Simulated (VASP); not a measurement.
Method: PBEsol GGA, VASP's PBE PAW potentials (set 64) (plane waves; VASP 6.6.1).

A VASP calculation is set up with these files.

### KPOINTS
```
Automatic mesh
0
Gamma
12 12 1
0 0 0
```

### POSCAR
```
ReS2
1
    3.2759977217     0.0000000000    -0.0000000000
   -1.6379988608     2.8370976070    -0.0000000000
    0.0000000000     0.0000000000    17.9773492042
Re S
1 2
Direct
  0.6666670000   0.3333330000   0.5000000000
  0.3333330000   0.6666670000   0.4199241170
  0.3333330000   0.6666670000   0.5800758830
```

INCAR:
```
SYSTEM = ReS2
PREC = Accurate; ENCUT = 400; LREAL = .FALSE.
LASPH = .TRUE.
EDIFF = 1E-7; NELM = 100; ALGO = Normal
LMAXMIX = 6
ISMEAR = -5
GGA = PS
ISIF = 2
LWAVE = .FALSE.; LCHARG = .TRUE.; LORBIT = 11
NEDOS = 601
LEFG = .TRUE.
```

POTCAR, in this order: Re S (PBE.64 set). Program: vasp_std.

What VASP printed:

**OUTCAR**
```
 ion  position               nearest neighbor table
   1  0.667  0.333  0.500-   2 2.38   3 2.38   2 2.38   3 2.38   2 2.38   3 2.38
   2  0.333  0.667  0.420-   1 2.38   1 2.38   1 2.38
   3  0.333  0.667  0.580-   1 2.38   1 2.38   1 2.38
  LATTYP: Found a hexagonal cell.
 ALAT       =     3.2759977217
 C/A-ratio  =     5.4875951485
 Subroutine PRICEL returns:
 Original cell was already a primitive cell.
 Subroutine GETGRP returns: Found 12 space group operations
The static configuration has the point symmetry D_3h.
The dynamic configuration has the point symmetry D_3h.
 Subroutine INISYM returns: Found 12 space group operations
 Subroutine IBZKPT returns following result:
 Found     19 irreducible k-points:

 Following reciprocal coordinates:
            Coordinates               Weight
  0.000000  0.000000  0.000000      1.000000
  0.083333  0.000000  0.000000      6.000000
  0.166667  0.000000  0.000000      6.000000
  0.250000  0.000000  0.000000      6.000000
  0.333333  0.000000  0.000000      6.000000
  0.416667  0.000000  0.000000      6.000000
  0.500000  0.000000  0.000000      3.000000
  0.083333  0.083333  0.000000      6.000000
  0.166667  0.083333  0.000000     12.000000
  0.250000  0.083333  0.000000     12.000000
  0.333333  0.083333  0.000000     12.000000
  0.416667  0.083333  0.000000     12.000000
  0.166667  0.166667  0.000000      6.000000
  0.250000  0.166667  0.000000     12.000000
  0.333333  0.166667  0.000000     12.000000
  0.416667  0.166667  0.000000      6.000000
  0.250000  0.250000  0.000000      6.000000
  0.333333  0.250000  0.000000     12.000000
  0.333333  0.333333  0.000000      2.000000
   k-points           NKPTS =     19   k-points in BZ     NKDIM =     19   number of bands    NBANDS=     13
   number of dos      NEDOS =    601   number of ions     NIONS =      3
   total plane-waves  NPLWV =  69120
...
```

### OSZICAR
```
       N       E                     dE             d eps       ncg     rms          rms(c)
DAV:   1     0.104639610212E+03    0.10464E+03   -0.62682E+03   766   0.957E+02
DAV:   2    -0.118742817593E+02   -0.11651E+03   -0.11166E+03   869   0.211E+02
DAV:   3    -0.236416030661E+02   -0.11767E+02   -0.11590E+02   826   0.837E+01
DAV:   4    -0.240673346638E+02   -0.42573E+00   -0.41207E+00   852   0.152E+01
DAV:   5    -0.240939056658E+02   -0.26571E-01   -0.25811E-01   787   0.333E+00    0.363E+01
DAV:   6    -0.232626201948E+02    0.83129E+00   -0.43861E+00   868   0.568E+01    0.131E+01
DAV:   7    -0.231674211244E+02    0.95199E-01   -0.21679E+00   884   0.384E+01    0.101E+01
DAV:   8    -0.230132875339E+02    0.15413E+00   -0.30178E-01   876   0.165E+01    0.151E+00
DAV:   9    -0.230095360493E+02    0.37515E-02   -0.47814E-02   972   0.417E+00    0.274E-01
DAV:  10    -0.230089415318E+02    0.59452E-03   -0.37513E-03   816   0.112E+00    0.135E-01
DAV:  11    -0.230089030526E+02    0.38479E-04   -0.19607E-04   840   0.208E-01    0.739E-02
DAV:  12    -0.230088319057E+02    0.71147E-04   -0.13817E-04   802   0.119E-01    0.385E-02
DAV:  13    -0.230088151119E+02    0.16794E-04   -0.10658E-04   782   0.602E-02    0.156E-02
DAV:  14    -0.230088890413E+02   -0.73929E-04   -0.16581E-05   762   0.557E-02    0.702E-03
DAV:  15    -0.230089085152E+02   -0.19474E-04   -0.12190E-05   667   0.416E-02    0.468E-03
DAV:  16    -0.230089296443E+02   -0.21129E-04   -0.37872E-06   621   0.139E-02    0.206E-03
DAV:  17    -0.230089445522E+02   -0.14908E-04   -0.10884E-06   612   0.471E-03    0.188E-03
DAV:  18    -0.230089544038E+02   -0.98515E-05   -0.10001E-06   584   0.414E-03    0.171E-03
DAV:  19    -0.230089640795E+02   -0.96758E-05   -0.28238E-07   506   0.204E-03    0.720E-04
DAV:  20    -0.230089746947E+02   -0.10615E-04   -0.85473E-07   568   0.497E-03    0.585E-04
DAV:  21    -0.230089752542E+02   -0.55948E-06   -0.12838E-07   464   0.160E-03    0.334E-04
DAV:  22    -0.230089755434E+02   -0.28919E-06   -0.72989E-09   357   0.840E-04    0.306E-04
DAV:  23    -0.230089761362E+02   -0.59283E-06   -0.40319E-08   437   0.144E-03    0.237E-04
DAV:  24    -0.230089761655E+02   -0.29232E-07   -0.19971E-09   347   0.690E-04
   1 F= -.23008976E+02 E0= -.23008976E+02  d E =0.000000E+00
```

**OUTCAR**
```
------------------------ aborting loop because EDIFF is reached ----------------------------------------
  FORCE on cell =-STRESS in cart. coord.  units (eV):
  Direction    XX          YY          ZZ          XY          YZ          ZX
  --------------------------------------------------------------------------------------
  Total        0.0370675      0.0370675     -0.0967202      0.0000000      0.0000000      0.0000000
  in kB        0.3554354      0.3554355     -0.9274363      0.0000000      0.0000000      0.0000000
  external PRESSURE =      -0.0721885 kB  Pullay stress =       0.0000000 kB
  volume of cell :      167.09
      direct lattice vectors                 reciprocal lattice vectors
     3.275997722  0.000000000  0.000000000     0.305250518  0.176236446  0.000000000
    -1.637998861  2.837097607  0.000000000     0.000000000  0.352472893  0.000000000
     0.000000000  0.000000000 17.977349204     0.000000000  0.000000000  0.055625554
 POSITION                                       TOTAL-FORCE (eV/Angst)
 -----------------------------------------------------------------------------------
      1.63800      0.94570      8.98867        -0.000000      0.000000      0.000000
     -0.00000      1.89140      7.54912         0.000000     -0.000000      0.025320
     -0.00000      1.89140     10.42823         0.000000     -0.000000     -0.025320
 -----------------------------------------------------------------------------------
    total drift:                                0.001674     -0.000965      0.000000
  FREE ENERGIE OF THE ION-ELECTRON SYSTEM (eV)
  ---------------------------------------------------
  free  energy   TOTEN  =       -23.0089761655 eV

  energy  without entropy=      -23.0089761655  energy(sigma->0) =      -23.00897617

 total charge

# of ion       s       p       d       tot
------------------------------------------
    1        0.539   0.605   4.964   6.109
    2        1.349   2.318   0.000   3.667
    3        1.349   2.318   0.000   3.667
--------------------------------------------------
tot          3.237   5.240   4.964  13.442

 Electric field gradients after diagonalization (V/A^2)
 (convention: |V_zz| > |V_xx| > |V_yy|)
----------------------------------------------------------------------
 ion       V_xx      V_yy      V_zz     asymmetry (V_yy - V_xx)/ V_zz
----------------------------------------------------------------------
   1     102.817   102.816  -205.633       0.000
   2      35.725    35.725   -71.450       0.000
   3      35.725    35.725   -71.450       0.000
```
(Selected blocks of OUTCAR.)

The cell holds a wide vacuum, so values per volume refer to the whole cell. For a metal the tetrahedron method with Blöchl corrections gives inexact stress and forces.

The cell is a single sheet with vacuum, in a hypothetical structure of the 2H-MoS2 type (trigonal prisms around Re). Real ReS2 has a distorted 1T-type structure with Re–Re bonds, so these values aren't those of the known compound. The run is not spin-polarised, and no magnetic state was tried.
